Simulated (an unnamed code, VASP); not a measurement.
# Hf2NF2 in two plane-wave programs, part 2 of 3

One calculation is typed for both programs; each brings its own data sets. How far apart do they land? The cell is taken from a series of runs on this material, whose earlier steps may have relaxed, scaled, displaced or heated it; both programs get it as it stands.

VASP 6.6.1 and the unnamed code.

So far: Set-up; VASP: zone-centre phonons, PBEsol.

## 2. VASP: zone-centre phonons, PBEsol (continued)

Level of this step: PBEsol; plane waves and PAW (N, Hf_pv, F) (VASP).

Parts of OUTCAR (step 2):

```text
ion  position               nearest neighbor table
   1  0.000  0.000  0.301-   3 2.18   2 2.18   3 2.18   2 2.18   3 2.18   2 2.18
   2  0.333  0.667  0.336-   1 2.18   1 2.18   1 2.18   4 2.28   4 2.28   4 2.28   3 2.94   3 2.94
                             3 2.94
   3  0.667  0.333  0.267-   1 2.18   1 2.18   1 2.18   5 2.28   5 2.28   5 2.28   2 2.94   2 2.94
                             2 2.94
   4  0.667  0.333  0.376-   2 2.28   2 2.28   2 2.28
   5  0.333  0.667  0.227-   3 2.28   3 2.28   3 2.28

  LATTYP: Found a hexagonal cell.
 ALAT       =     3.2187313270
 C/A-ratio  =    10.3146229452

 Subroutine GETGRP returns: Found 12 space group operations
 (whereof  6 operations were pure point group operations)

The static configuration has the point symmetry C_3v.
 The point group associated with its full space group is D_3d.

 Found     19 irreducible k-points:

   k-points           NKPTS =     19   k-points in BZ     NKDIM =     19   number of bands    NBANDS=     25

   dimension x,y,z NGX =    28 NGY =   28 NGZ =  270
   dimension x,y,z NGXF=    56 NGYF=   56 NGZF=  540

   ENCUT  =  600.0 eV  44.10 Ry    6.64 a.u.   6.43  6.43 66.31*2*pi/ulx,y,z

   NELECT =      39.0000    total number of electrons

 k-points in reciprocal lattice and weights: Automatic mesh
   0.00000000  0.00000000  0.00000000       0.007
   0.08333333 -0.00000000  0.00000000       0.042
   0.16666667 -0.00000000  0.00000000       0.042
   0.25000000 -0.00000000  0.00000000       0.042
   0.33333333 -0.00000000  0.00000000       0.042
   0.41666667 -0.00000000  0.00000000       0.042
   0.50000000 -0.00000000  0.00000000       0.021
   0.08333333  0.08333333  0.00000000       0.042
   0.16666667  0.08333333  0.00000000       0.083
[...]
0.33333333  0.25000000  0.00000000       0.083
   0.33333333  0.33333333  0.00000000       0.014

 average (electrostatic) potential at core
       1 -71.9287       2 -44.2000       3 -44.2000       4 -83.7715       5 -83.7715

  Total       -0.8941394     -0.8941394     -0.8711326      0.0000000     -0.0000000      0.0000000
  in kB       -4.8092530     -4.8092530     -4.6855082      0.0000000     -0.0000000      0.0000000
  external PRESSURE =      -4.7680047 kB  Pullay stress =       0.0000000 kB

  energy-cutoff  :      600.00
  volume of cell :      297.88
      direct lattice vectors                 reciprocal lattice vectors
     3.218731327  0.000000000  0.000000000     0.310681414  0.179371998  0.000000000
    -1.609365663  2.787503097  0.000000000     0.000000000  0.358743996  0.000000000
     0.000000000  0.000000000 33.200000000     0.000000000  0.000000000  0.030120482

 POSITION                                       TOTAL-FORCE (eV/Angst)
 -----------------------------------------------------------------------------------
      0.00000      0.00000     10.00000        -0.000000      0.000000      0.000000
     -0.00000      1.85834     11.14100        -0.000000      0.000000     -0.008191
      1.60937      0.92917      8.85900        -0.000000      0.000000      0.008191
      1.60937      0.92917     12.46874         0.000000     -0.000000     -0.145264
     -0.00000      1.85834      7.53126        -0.000000      0.000000      0.145264
 -----------------------------------------------------------------------------------
    total drift:                                0.000000      0.000000     -0.000012

 Eigenvectors and eigenvalues of the dynamical matrix
 ----------------------------------------------------

   1 f  =   19.601945 THz   123.162652 2PiTHz  653.850498 cm-1    81.067093 meV
             X         Y         Z           dx          dy          dz
      0.000000  0.000000 10.000000    -0.981691   -0.000005    0.000000
     -0.000000  1.858335 11.140998     0.134356    0.000001    0.000000
      1.609366  0.929168  8.859002     0.134356    0.000001    0.000000
      1.609366  0.929168 12.468743     0.009479    0.000000   -0.000000
     -0.000000  1.858335  7.531257     0.009479    0.000000    0.000000

   2 f  =   19.601945 THz   123.162652 2PiTHz  653.850498 cm-1    81.067093 meV
             X         Y         Z           dx          dy          dz
      0.000000  0.000000 10.000000    -0.000005    0.981691    0.000000
     -0.000000  1.858335 11.140998     0.000001   -0.134356   -0.000000
      1.609366  0.929168  8.859002     0.000001   -0.134356    0.000000
      1.609366  0.929168 12.468743     0.000000   -0.009479   -0.000000
     -0.000000  1.858335  7.531257     0.000000   -0.009479   -0.000000

   3 f  =   14.889330 THz    93.552420 2PiTHz  496.654593 cm-1    61.577294 meV
             X         Y         Z           dx          dy          dz
      0.000000  0.000000 10.000000    -0.000000    0.000000    0.963812
     -0.000000  1.858335 11.140998     0.000000    0.000000   -0.164821
      1.609366  0.929168  8.859002     0.000000   -0.000000   -0.164821
      1.609366  0.929168 12.468743    -0.000000   -0.000000    0.091472
     -0.000000  1.858335  7.531257    -0.000000   -0.000000    0.091472

   4 f  =   12.026807 THz    75.566659 2PiTHz  401.171110 cm-1    49.738856 meV
             X         Y         Z           dx          dy          dz
      0.000000  0.000000 10.000000    -0.000000    0.000000    0.000000
     -0.000000  1.858335 11.140998    -0.000000    0.000000   -0.276979
      1.609366  0.929168  8.859002    -0.000000    0.000000    0.276979
      1.609366  0.929168 12.468743     0.000000   -0.000000    0.650602
     -0.000000  1.858335  7.531257     0.000000   -0.000000   -0.650602

   5 f  =   11.536290 THz    72.484645 2PiTHz  384.809201 cm-1    47.710239 meV
             X         Y         Z           dx          dy          dz
      0.000000  0.000000 10.000000    -0.000000    0.000000   -0.191959
     -0.000000  1.858335 11.140998    -0.000000    0.000000   -0.190997
      1.609366  0.929168  8.859002    -0.000000   -0.000000   -0.190997
      1.609366  0.929168 12.468743     0.000000   -0.000000    0.667155
     -0.000000  1.858335  7.531257     0.000000    0.000000    0.667155

   6 f  =    7.016318 THz    44.084826 2PiTHz  234.039175 cm-1    29.017146 meV
             X         Y         Z           dx          dy          dz
      0.000000  0.000000 10.000000    -0.045625    0.000000    0.000000
     -0.000000  1.858335 11.140998    -0.214170    0.000002   -0.000000
      1.609366  0.929168  8.859002    -0.214170    0.000002   -0.000000
      1.609366  0.929168 12.468743     0.673120   -0.000007   -0.000000
     -0.000000  1.858335  7.531257     0.673120   -0.000007   -0.000000

   7 f  =    7.016318 THz    44.084826 2PiTHz  234.039175 cm-1    29.017146 meV
             X         Y         Z           dx          dy          dz
      0.000000  0.000000 10.000000    -0.000000   -0.045625   -0.000000
     -0.000000  1.858335 11.140998    -0.000002   -0.214170   -0.000000
      1.609366  0.929168  8.859002    -0.000002   -0.214170   -0.000000
      1.609366  0.929168 12.468743     0.000007    0.673120   -0.000000
     -0.000000  1.858335  7.531257     0.000007    0.673120   -0.000000

   8 f  =    6.807780 THz    42.774540 2PiTHz  227.083083 cm-1    28.154701 meV
             X         Y         Z           dx          dy          dz
      0.000000  0.000000 10.000000     0.000000    0.000000    0.000000
     -0.000000  1.858335 11.140998     0.210422    0.000002   -0.000000
      1.609366  0.929168  8.859002    -0.210422   -0.000002   -0.000000
      1.609366  0.929168 12.468743    -0.675072   -0.000006   -0.000000
     -0.000000  1.858335  7.531257     0.675072    0.000006   -0.000000

   9 f  =    6.807780 THz    42.774540 2PiTHz  227.083083 cm-1    28.154701 meV
             X         Y         Z           dx          dy          dz
      0.000000  0.000000 10.000000    -0.000000   -0.000000   -0.000000
     -0.000000  1.858335 11.140998    -0.000002    0.210422    0.000000
      1.609366  0.929168  8.859002     0.000002   -0.210422   -0.000000
      1.609366  0.929168 12.468743     0.000006   -0.675072    0.000000
     -0.000000  1.858335  7.531257    -0.000006    0.675072   -0.000000

  10 f  =    5.462974 THz    34.324879 2PiTHz  182.225205 cm-1    22.593036 meV
             X         Y         Z           dx          dy          dz
      0.000000  0.000000 10.000000    -0.000000   -0.000000   -0.000000
     -0.000000  1.858335 11.140998     0.000000   -0.000000    0.650602
      1.609366  0.929168  8.859002    -0.000000    0.000000   -0.650602
      1.609366  0.929168 12.468743    -0.000000    0.000000    0.276979
     -0.000000  1.858335  7.531257     0.000000   -0.000000   -0.276979

  11 f  =    3.815129 THz    23.971160 2PiTHz  127.258993 cm-1    15.778097 meV
             X         Y         Z           dx          dy          dz
      0.000000  0.000000 10.000000     0.000000   -0.000000    0.000000
     -0.000000  1.858335 11.140998    -0.675072   -0.000019    0.000000
      1.609366  0.929168  8.859002     0.675072    0.000019    0.000000
      1.609366  0.929168 12.468743    -0.210422   -0.000006   -0.000000
     -0.000000  1.858335  7.531257     0.210422    0.000006    0.000000

  12 f  =    3.815129 THz    23.971160 2PiTHz  127.258993 cm-1    15.778097 meV
             X         Y         Z           dx          dy          dz
      0.000000  0.000000 10.000000     0.000000    0.000000   -0.000000
     -0.000000  1.858335 11.140998     0.000019   -0.675072   -0.000000
      1.609366  0.929168  8.859002    -0.000019    0.675072   -0.000000
      1.609366  0.929168 12.468743     0.000006   -0.210422   -0.000000
     -0.000000  1.858335  7.531257    -0.000006    0.210422   -0.000000

  13 f/i=    0.003364 THz     0.021138 2PiTHz    0.112220 cm-1     0.013913 meV
             X         Y         Z           dx          dy          dz
      0.000000  0.000000 10.000000     0.000000    0.000000   -0.184981
     -0.000000  1.858335 11.140998     0.000000    0.000000   -0.660571
      1.609366  0.929168  8.859002     0.000000    0.000000   -0.660571
      1.609366  0.929168 12.468743     0.000000    0.000000   -0.215724
     -0.000000  1.858335  7.531257     0.000000    0.000000   -0.215724

  14 f/i=    0.008879 THz     0.055790 2PiTHz    0.296179 cm-1     0.036721 meV
             X         Y         Z           dx          dy          dz
      0.000000  0.000000 10.000000     0.160500   -0.091875   -0.000000
     -0.000000  1.858335 11.140998     0.573110   -0.328063   -0.000000
      1.609366  0.929168  8.859002     0.573110   -0.328063   -0.000000
      1.609366  0.929168 12.468743     0.187789   -0.107495   -0.000000
     -0.000000  1.858335  7.531257     0.187789   -0.107495   -0.000000

  15 f/i=    0.008879 THz     0.055790 2PiTHz    0.296179 cm-1     0.036721 meV
             X         Y         Z           dx          dy          dz
      0.000000  0.000000 10.000000    -0.091875   -0.160500   -0.000000
     -0.000000  1.858335 11.140998    -0.328063   -0.573110   -0.000000
      1.609366  0.929168  8.859002    -0.328063   -0.573110   -0.000000
      1.609366  0.929168 12.468743    -0.107495   -0.187789   -0.000000
     -0.000000  1.858335  7.531257    -0.107495   -0.187789   -0.000000

 ELASTIC MODULI CONTR FROM IONIC RELAXATION (kBar)
 Direction    XX          YY          ZZ          XY          YZ          ZX
 --------------------------------------------------------------------------------
 XX        -211.5532    -83.5576   -284.1371     -0.0000    128.5012      0.0000
 YY         -83.5576   -211.5532   -284.1371     -0.0000   -128.5012      0.0000
 ZZ        -284.1371   -284.1371   -547.6704     -0.0000      0.0000      0.0000
 XY          -0.0000     -0.0000     -0.0000    -63.9978      0.0000    129.7851
 YZ         128.5012   -128.5012      0.0000      0.0000   -268.6701      0.0000
 ZX           0.0000      0.0000      0.0000    129.7851      0.0000   -276.9087
 --------------------------------------------------------------------------------
```

Harder data sets than Hf_pv exist (the GW ones), and pressures, volumes and forces can shift noticeably with them.

(Continued in part 3 of 3.)

[Lines on the potential files, build, host, timing and source positions are cut from VASP's logs without a mark.]

[Logs are printed without paths, hosts, clocks, repeated set-up lines and the standing remarks that a program may print on its own settings, such as how far it seeks lower states.]

[Hosts, paths, dates, database ids (printed as entryN), source tags and the programs' standing remarks are cut or masked in the printed files.]

[VASP runs that did not converge can be left out without a line of their own.]
